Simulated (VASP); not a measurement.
Data:

```
GaS
1.0
    3.59004     0.00000     0.00000
   -1.79502     3.10906     0.00000
    0.00000     0.00000    15.98559
Ga S
4 4
Direct
  0.33333   0.66667   0.32643
  0.66667   0.33333   0.67357
  0.66667   0.33333   0.82643
  0.33333   0.66667   0.17357
  0.33333   0.66667   0.89326
  0.66667   0.33333   0.10674
  0.66667   0.33333   0.39326
  0.33333   0.66667   0.60674
```

All values below come from r2SCAN meta-GGA, VASP's PBE PAW potentials (set 64) (plane waves; VASP). Numerical set-up: 400 eV cut-off, 8×8×2 Γ-centred mesh, tetrahedra with Blöchl corrections, potentials Ga_d S.

Give the energies of bands 29 to 42 at the high-symmetry points, in eV from the valence-band maximum.

| band | Γ | M | K | A | L | H |
|---|---|---|---|---|---|---|
| 29 | -1.57 | -3.95 | -4.99 | -1.55 | -3.79 | -4.95 |
| 30 | -1.57 | -3.58 | -4.88 | -1.55 | -3.79 | -4.95 |
| 31 | -1.51 | -2.94 | -4.60 | -1.55 | -2.90 | -4.52 |
| 32 | -1.51 | -2.85 | -4.46 | -1.55 | -2.90 | -4.52 |
| 33 | -1.46 | -2.71 | -2.94 | -1.43 | -2.65 | -2.91 |
| 34 | -1.46 | -2.71 | -2.94 | -1.43 | -2.65 | -2.91 |
| 35 | -1.41 | -2.62 | -2.27 | -1.43 | -2.50 | -2.37 |
| 36 | -1.41 | -2.34 | -2.27 | -1.43 | -2.50 | -2.37 |
| 37 | -1.14 | -2.00 | -1.95 | -0.56 | -1.82 | -1.88 |
| 38 | 0.00 | -1.64 | -1.95 | -0.56 | -1.82 | -1.88 |
| 39 | 2.33 | 2.08 | 2.27 | 2.64 | 2.25 | 2.44 |
| 40 | 2.86 | 2.35 | 2.65 | 2.64 | 2.25 | 2.44 |
| 41 | 3.50 | 2.44 | 3.84 | 3.56 | 2.61 | 3.76 |
| 42 | 3.64 | 2.86 | 3.84 | 3.56 | 2.61 | 3.76 |

The gap is indirect, 2.08 eV, from the valence maximum at Γ to the conduction minimum at M.

The structure comes from a computed database's GaS entry (P6_3/mmc); how it stands against other phases isn't given here. It was relaxed first.
